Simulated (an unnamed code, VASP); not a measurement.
# GeF2: VASP beside the unnamed code, part 2 of 2

One calculation is typed for both programs; each brings its own data sets. How far apart do they land? The cell is generated by rule, not measured, and may not be a known phase. The cell is taken from a series of runs on this material, whose earlier steps may have relaxed, scaled, displaced or heated it; both programs get it as it stands.

VASP 6.6.1 and the unnamed code.

So far. Step 2 (unnamed code: single point, PBEsol, pair 1): The run ends at a pressure of 4.48 GPa, with forces up to 2.3 eV/Å. Step 3 (VASP: single point, PBEsol, pair 1): The run ends at a pressure of 4.46 GPa, with forces up to 2.4 eV/Å.

The structure was built from a prototype and need not be the compound's stable phase.

### 5. The unnamed code: single point, PBEsol, pair 2

Level of this step: the unnamed code beside VASP: Kohn-Sham DFT, plane waves, PBEsol (unnamed code).

With cell and atoms fixed, the geometry can't cause a difference; cores, projectors, grids and the points listed under the comparison can.

The cell is taken from a series of runs on this material, whose earlier steps may have relaxed, scaled, displaced or heated it; both programs get it as it stands.

Contents of input.yaml:

```yaml
crystal:
  lattice:
    - [-3.5375511125, 0.0, 0.0]
    - [0.0, 0.0, -4.8089206362]
    - [-1.7687755562, -9.1908273919, 0.0]
  atoms:
    - { symbol: Ge, position: [0.3333333023, 0.0, 0.3333333333] }
    - { symbol: Ge, position: [0.005917992, 0.0, 0.0] }
    - { symbol: Ge, position: [0.6607487058, 0.0, 0.6666666667] }
    - { symbol: F, position: [0.7777322908, 0.7981774154, 0.4444444444] }
    - { symbol: F, position: [0.4331826727, 0.7981774154, 0.1111111111] }
    - { symbol: F, position: [0.1224183682, 0.7981774154, 0.7777777778] }
    - { symbol: F, position: [0.2334839344, 0.2018225846, 0.5555555556] }
    - { symbol: F, position: [0.8889344944, 0.2018225846, 0.2222222222] }
    - { symbol: F, position: [0.5442486464, 0.2018225846, 0.8888888889] }
kpoints:
  mp_grid: { grid: [8, 6, 8] }
hamiltonian:
  xc: pbesol
scf:
  occupations: { method: gaussian, width: 0.02 }
output:
  forces: true
  stress: true
  eigenvalues: true
```

Started as:

```console
$ dft run input.yaml --threads 4 --pin off --max-ram 7168MiB --backend cpu --events-out ev --progress --plain --runs-dir out
```

Numbers of over 12 decimals in the logs are rounded to 6 here.

The program printed:

```text
[...]
Crystal: 9 atoms, lattice volume = 156.353 Å³
Basis set: ecut = 420 eV, 3039 PW (Γ), exchange–correlation on 48×72×128 points (8 copies of the dense FFT grid, shifted against one another)
Bands: 51, of which v1, the nominal top of the filled ones, is band 42 counted from 1 (41 counted from 0)
Symmetry: 2 space group operations
[...]
k-points: 196 of 384
[...]
k-point 0: bands = [... 38 lower, -0.0970, 0.2552, 2.0367, 2.0423, 5.6560, 6.6319, 6.6465, 7.8593, ... 3 higher]
  k-point 1: bands = [... 38 lower, -0.0942, 0.3277, 1.8422, 2.1915, 5.6924, 6.6027, 6.6421, 7.7440, ... 3 higher]
  k-point 2: bands = [... 38 lower, -0.0885, 0.5167, 1.6051, 2.2973, 5.7979, 6.5529, 6.5738, 7.7499, ... 3 higher]
  k-point 195: bands = [... 38 lower, -0.2614, 2.3309, 2.4040, 2.4838, 6.3286, 6.7269, 6.8053, 8.0248, ... 3 higher]
[key lines of the parts left out:]
SCF converged after 8 iterations
Free energy (F): -17562.743964 eV
Fermi energy:    3.803389 eV
P = ⅓ Tr σ = 0.0409 GPa (0.409 kbar)
```

Wall time 22 s (4 threads of AMD EPYC 7R13 (Zen 3), shared host); peak memory 1.2 GiB.

The run ends at a pressure of 0.04 GPa, with forces up to 0.20 eV/Å.

### 6. VASP: single point, PBEsol, pair 2

The same cell, functional, mesh and smearing now go to VASP, with its own data sets.

Contents of INCAR:

```
SYSTEM = GeF2
PREC = Accurate
ENCUT = 600
EDIFF = 1E-06
NELM = 120
ISMEAR = 0
SIGMA = 0.02
LREAL = .FALSE.
ALGO = Normal
GGA = PS
NBANDS = 52
LORBIT = 11
LWAVE = .FALSE.
LCHARG = .FALSE.
ISIF = 2
LASPH = .TRUE.
GGA_COMPAT = .FALSE.
EFERMI = MIDGAP
KPAR = 2
```

Contents of POSCAR:

```
GeF2
1.0
   -3.5375511125      0.0000000000      0.0000000000
    0.0000000000      0.0000000000     -4.8089206362
   -1.7687755562     -9.1908273919      0.0000000000
Ge F
3 6
Direct
    0.3333333023      0.0000000000      0.3333333333
    0.0059179454      0.0000000000      1.0000000000
    0.6607486592      0.0000000000      0.6666666667
    0.7777322005      0.7981774154      0.4444444444
    0.4331826715      0.7981774154      0.1111111111
    0.1224181632      0.7981774154      0.7777777778
    0.2334839332      0.2018225846      0.5555555556
    0.8889344041      0.2018225846      0.2222222222
    0.5442484414      0.2018225846      0.8888888889
```

Contents of KPOINTS:

```
Automatic mesh
0
Gamma
8 6 8
0 0 0
```

PAW data sets: Ge_d and F (PBE family, release 64).

Started as:

```console
$ mpirun -np 2 vasp_std
```

The program printed:

```text
[banner, memory and clock lines left out]
running    2 mpi-ranks, on    1 nodes
[...]
[... a notice as in an earlier step ...]

 LDA part: xc-table for (Slater+PW92), standard interpolation
 POSCAR, INCAR and KPOINTS ok, starting setup
[...]
entering main loop
       N       E                     dE             d eps       ncg     rms          rms(c)
DAV:   1     0.132644783721E+04    0.13264E+04   -0.43026E+04 27924   0.383E+03
DAV:   2     0.245297861007E+03   -0.10811E+04   -0.10199E+04 22176   0.118E+03
DAV:   3    -0.202129663424E+02   -0.26551E+03   -0.25707E+03 22852   0.288E+02
DAV:   4    -0.463568754518E+02   -0.26144E+02   -0.25875E+02 23840   0.105E+02
[...]
DAV:  12    -0.429789665004E+02   -0.31879E-04   -0.89537E-05 23688   0.120E-01    0.161E-02
DAV:  13    -0.429789707250E+02   -0.42246E-05   -0.24229E-05 25572   0.947E-02    0.280E-03
DAV:  14    -0.429789716631E+02   -0.93809E-06   -0.80408E-06 22748   0.440E-02
   1 F= -.42978972E+02 E0= -.42978972E+02  d E =0.000000E+00
```

OUTCAR, selected parts (step 6):

```text
  Total       -0.0225278     -0.0949127     -0.2616173      0.0006876      0.0248973     -0.0003790
  in kB       -0.2308471     -0.9725907     -2.6808473      0.0070463      0.2551274     -0.0038837
  external PRESSURE =      -1.2947617 kB  Pullay stress =       0.0000000 kB

 POSITION                                       TOTAL-FORCE (eV/Angst)
 -----------------------------------------------------------------------------------
     -1.76878     -3.06361      0.00000         0.000000      0.000000      0.000000
     -0.02094      0.00000      0.00000        -0.185923      0.001976      0.000078
     -3.51662     -6.12722      0.00000         0.185923     -0.001976     -0.000078
     -3.53739     -4.08481     -3.83837        -0.000146      0.003413      0.012576
     -1.72894     -1.02120     -3.83837         0.093098      0.001086      0.011896
     -1.80877     -7.14842     -3.83837        -0.093196      0.009049      0.017752
     -1.80861     -5.10602     -0.97055        -0.093098     -0.001086     -0.011896
     -3.53771     -2.04241     -0.97055         0.000146     -0.003413     -0.012576
     -3.49755     -8.16962     -0.97055         0.093196     -0.009049     -0.017752
 -----------------------------------------------------------------------------------
    total drift:                               -0.000019     -0.000073     -0.000001

  FREE ENERGIE OF THE ION-ELECTRON SYSTEM (eV)
  ---------------------------------------------------
  free  energy   TOTEN  =       -42.9789716631 eV

  energy  without entropy=      -42.9789716631  energy(sigma->0) =      -42.97897166

[... 3 further parts left out ...]
[key lines of the parts left out:]
E-fermi :   1.2636
```

The run ends at a pressure of -0.13 GPa, with forces up to 0.19 eV/Å.

### 7. Differences

The two programs side by side:

| quantity | unnamed code | VASP | difference |
| --- | --- | --- | --- |
| pressure (GPa) | 0.04 | -0.13 | +0.17 |
| gap on the k mesh (eV) | 2.226 | 2.223 | +0.003 |

Forces (eV/Å; atoms numbered as in POSCAR):

| atom | unnamed code x, y, z | VASP x, y, z |
| --- | --- | --- |
| Ge1 | 0.000, 0.000, 0.000 | 0.000, 0.000, 0.000 |
| Ge2 | -0.202, 0.002, 0.000 | -0.186, 0.002, 0.000 |
| Ge3 | 0.202, -0.002, 0.000 | 0.186, -0.002, 0.000 |
| F4 | 0.000, 0.003, 0.002 | 0.000, 0.003, 0.013 |
| F5 | 0.100, 0.002, 0.001 | 0.093, 0.001, 0.012 |
| F6 | -0.101, 0.010, 0.006 | -0.093, 0.009, 0.018 |
| F7 | -0.100, -0.002, -0.001 | -0.093, -0.001, -0.012 |
| F8 | 0.000, -0.003, -0.002 | 0.000, -0.003, -0.013 |
| F9 | 0.101, -0.010, -0.006 | 0.093, -0.009, -0.018 |

The forces differ by 7.4 meV/Å r.m.s., which is 11.9 % of the r.m.s. force of 0.062 eV/Å (both taken over all components). A gap on the mesh is an upper bound, since the band edges may lie between its points.

### 8. VASP: single point, PBEsol, pair 3

With cell and atoms fixed, the geometry can't cause a difference; cores, projectors, grids and the points listed under the comparison can.

INCAR is that of step 6.

Contents of POSCAR:

```
GeF2
1.0
   -3.5375511125      0.0000000000      0.0000000000
    0.0000000000      0.0000000000     -4.8089206362
   -1.7687755562     -9.1908273919      0.0000000000
Ge F
3 6
Direct
    0.3333332712      0.0000000000      0.3333333333
    0.0118358907      0.0000000000      1.0000000000
    0.6548306517      0.0000000000      0.6666666667
    0.7776866231      0.7981774154      0.4444444444
    0.4219208984      0.7981774154      0.1111111111
    0.1337252152      0.7981774154      0.7777777778
    0.2447456440      0.2018225846      0.5555555556
    0.8889799193      0.2018225846      0.2222222222
    0.5329413272      0.2018225846      0.8888888889
```

KPOINTS is that of step 6.

Started as:

```console
$ mpirun -np 2 vasp_std
```

The program printed:

```text
[... set-up lines as in an earlier step ...]
 entering main loop
       N       E                     dE             d eps       ncg     rms          rms(c)
DAV:   1     0.132266166780E+04    0.13227E+04   -0.43060E+04 28048   0.383E+03
DAV:   2     0.246306397585E+03   -0.10764E+04   -0.10158E+04 22064   0.117E+03
DAV:   3    -0.201471248044E+02   -0.26645E+03   -0.25806E+03 22904   0.288E+02
DAV:   4    -0.463669294266E+02   -0.26220E+02   -0.25948E+02 23868   0.105E+02
[...]
DAV:  13    -0.430117825010E+02   -0.32820E-05   -0.23666E-05 26808   0.689E-02    0.382E-03
DAV:  14    -0.430117836615E+02   -0.11606E-05   -0.73040E-06 21088   0.224E-02    0.150E-03
DAV:  15    -0.430117836984E+02   -0.36845E-07   -0.48424E-07 13384   0.142E-02
   1 F= -.43011784E+02 E0= -.43011784E+02  d E =0.000000E+00
```

Hardware: 2 MPI ranks of Intel Xeon Platinum 8488C (Sapphire Rapids), shared host.

OUTCAR, selected parts (step 8):

```text
  Total        0.2882113      0.0009239     -0.1617160      0.0026963      0.0951543     -0.0034909
  in kB        2.9533619      0.0094673     -1.6571375      0.0276293      0.9750659     -0.0357718
  external PRESSURE =       0.4352306 kB  Pullay stress =       0.0000000 kB

 POSITION                                       TOTAL-FORCE (eV/Angst)
 -----------------------------------------------------------------------------------
     -1.76878     -3.06361      0.00000        -0.000000     -0.000000      0.000000
     -0.04187      0.00000      0.00000        -0.344535      0.006248      0.000215
     -3.49568     -6.12722      0.00000         0.344535     -0.006248     -0.000215
     -3.53723     -4.08481     -3.83837        -0.000160      0.013797      0.016916
     -1.68910     -1.02120     -3.83837         0.172610      0.003356      0.015877
     -1.84877     -7.14842     -3.83837        -0.174986      0.034553      0.038563
     -1.84845     -5.10602     -0.97055        -0.172610     -0.003356     -0.015877
     -3.53787     -2.04241     -0.97055         0.000160     -0.013797     -0.016916
     -3.45755     -8.16962     -0.97055         0.174986     -0.034553     -0.038563
 -----------------------------------------------------------------------------------
    total drift:                                0.000022     -0.000006      0.000110

  FREE ENERGIE OF THE ION-ELECTRON SYSTEM (eV)
  ---------------------------------------------------
  free  energy   TOTEN  =       -43.0117836984 eV

  energy  without entropy=      -43.0117836984  energy(sigma->0) =      -43.01178370

[... 2 parts as in an earlier step ...]

[... 1 further part left out ...]
[key lines of the parts left out:]
E-fermi :   1.2756
```

The run ends at a pressure of 0.04 GPa, with forces up to 0.34 eV/Å.

### 9. The unnamed code: single point, PBEsol, pair 3

The same cell, functional, mesh and smearing now go to the unnamed code, which takes its cutoff from its data sets.

The cell is taken from a series of runs on this material, whose earlier steps may have relaxed, scaled, displaced or heated it; both programs get it as it stands.

Contents of input.yaml:

```yaml
crystal:
  lattice:
    - [-3.5375511125, 0.0, 0.0]
    - [0.0, 0.0, -4.8089206362]
    - [-1.7687755562, -9.1908273919, 0.0]
  atoms:
    - { symbol: Ge, position: [0.3333332712, 0.0, 0.3333333333] }
    - { symbol: Ge, position: [0.0118359839, 0.0, 0.0] }
    - { symbol: Ge, position: [0.6548307449, 0.0, 0.6666666667] }
    - { symbol: F, position: [0.7776868037, 0.7981774154, 0.4444444444] }
    - { symbol: F, position: [0.4219209009, 0.7981774154, 0.1111111111] }
    - { symbol: F, position: [0.1337256253, 0.7981774154, 0.7777777778] }
    - { symbol: F, position: [0.2447456465, 0.2018225846, 0.5555555556] }
    - { symbol: F, position: [0.8889800999, 0.2018225846, 0.2222222222] }
    - { symbol: F, position: [0.5329417373, 0.2018225846, 0.8888888889] }
kpoints:
  mp_grid: { grid: [8, 6, 8] }
hamiltonian:
  xc: pbesol
scf:
  occupations: { method: gaussian, width: 0.02 }
output:
  forces: true
  stress: true
  eigenvalues: true
```

Started as:

```console
$ dft run input.yaml --threads 4 --pin off --max-ram 7168MiB --backend cpu --events-out ev --progress --plain --runs-dir out
```

The program printed:

```text
[...]
Crystal: 9 atoms, lattice volume = 156.353 Å³
Basis set: ecut = 420 eV, 3039 PW (Γ), exchange–correlation on 48×72×128 points (8 copies of the dense FFT grid, shifted against one another)
Bands: 51, of which v1, the nominal top of the filled ones, is band 42 counted from 1 (41 counted from 0)
Symmetry: 2 space group operations
[...]
k-point 0: bands = [... 38 lower, -0.1092, 0.2488, 2.0243, 2.0469, 5.6734, 6.6463, 6.7041, 7.8409, ... 3 higher]
  k-point 1: bands = [... 38 lower, -0.1065, 0.3215, 1.8370, 2.1892, 5.7099, 6.6225, 6.6921, 7.7399, ... 3 higher]
  k-point 2: bands = [... 38 lower, -0.1009, 0.5106, 1.5993, 2.2960, 5.8159, 6.5699, 6.6193, 7.7515, ... 3 higher]
  k-point 195: bands = [... 38 lower, -0.2630, 2.3130, 2.3730, 2.5325, 6.3313, 6.7091, 6.8511, 8.0261, ... 3 higher]
[key lines of the parts left out:]
SCF converged after 8 iterations
Free energy (F): -17562.779498 eV
Fermi energy:    3.814973 eV
P = ⅓ Tr σ = 0.1704 GPa (1.704 kbar)
```

Run time: 21 s. Hardware: 4 threads of AMD EPYC 7R13 (Zen 3), shared host; peak memory 1.2 GiB.

The run ends at a pressure of 0.17 GPa, with forces up to 0.38 eV/Å.

### 10. Comparison

The two programs side by side:

| quantity | unnamed code | VASP | difference |
| --- | --- | --- | --- |
| pressure (GPa) | 0.17 | 0.04 | +0.13 |
| gap on the k mesh (eV) | 2.229 | 2.226 | +0.004 |

Forces (eV/Å; atoms numbered as in POSCAR):

| atom | unnamed code x, y, z | VASP x, y, z |
| --- | --- | --- |
| Ge1 | 0.000, 0.000, 0.000 | 0.000, 0.000, 0.000 |
| Ge2 | -0.376, 0.006, 0.000 | -0.345, 0.006, 0.000 |
| Ge3 | 0.376, -0.006, 0.000 | 0.345, -0.006, 0.000 |
| F4 | 0.001, 0.014, 0.006 | 0.000, 0.014, 0.017 |
| F5 | 0.186, 0.006, 0.003 | 0.173, 0.003, 0.016 |
| F6 | -0.190, 0.037, 0.026 | -0.175, 0.035, 0.039 |
| F7 | -0.186, -0.006, -0.003 | -0.173, -0.003, -0.016 |
| F8 | -0.001, -0.014, -0.006 | 0.000, -0.014, -0.017 |
| F9 | 0.190, -0.037, -0.026 | 0.175, -0.035, -0.039 |

The forces differ by 12 meV/Å r.m.s., which is 10.0 % of the r.m.s. force of 0.116 eV/Å (both taken over all components). A gap on the mesh is an upper bound, since the band edges may lie between its points.

### 11. What came out

| Property | Result |
| --- | --- |
| r.m.s. force difference (single point, PBEsol, pair 1) | 4.6 % of the r.m.s. force |
| r.m.s. force difference (single point, PBEsol, pair 2) | 7.4 meV/Å |
| r.m.s. force difference (single point, PBEsol, pair 3) | 12 meV/Å |

What this shows: The r.m.s. force difference is 4.6 % of the r.m.s. force (single point, PBEsol, pair 1), beyond the 3 % picked in this series as the mark of a large difference. What causes the difference of the single point, PBEsol, pair 1 pair stays open here. 1 further pair of this series is not shown here. Such differences can come from data sets, numerical settings and the points named under the comparisons, not from the functional's error against experiment.

[Lines on the potential files, build, host, timing and source positions are cut from VASP's logs without a mark.]

[Logs are printed without paths, hosts, clocks, repeated set-up lines and the standing remarks that a program may print on its own settings, such as how far it seeks lower states.]

[Hosts, paths, dates, database ids (printed as entryN), source tags and the programs' standing remarks are cut or masked in the printed files.]

[VASP runs that did not converge can be left out without a line of their own.]
